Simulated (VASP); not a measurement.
A 63-atom supercell of GaP (zinc blende) holds P vacancy in charge state +1. It is relaxed twice with PBE, with the total moment held at 0 and at 2 μB, and the energies are then computed with HSE06 at these fixed geometries. Calculation: HSE06 screened hybrid, VASP's PBE PAW potentials (set 64) (plane waves; VASP). Run with PREC = Normal, LREAL = Auto, ISYM = 0, NELECT = 250.0, EDIFF = 1E-5, 400 eV cut-off, 1×1×1 Γ-centred mesh, Gaussian smearing of 0.050 eV, potentials Ga P.

The cell is charged, with a uniform compensating background. The supercell is sampled at Γ alone, which is coarse: total energies, pressure and levels can be off, energies of defects by several tenths of an eV.

### Question
Which spin state lies lower, and by how much?

### Answer
The state with 0 μB lies lower, by 1.95 eV.

The cell is a supercell with a defect, built from GaP (zinc blende). The cell's shape and the atoms' positions come from PBE relaxations, so neither state is relaxed with HSE06.
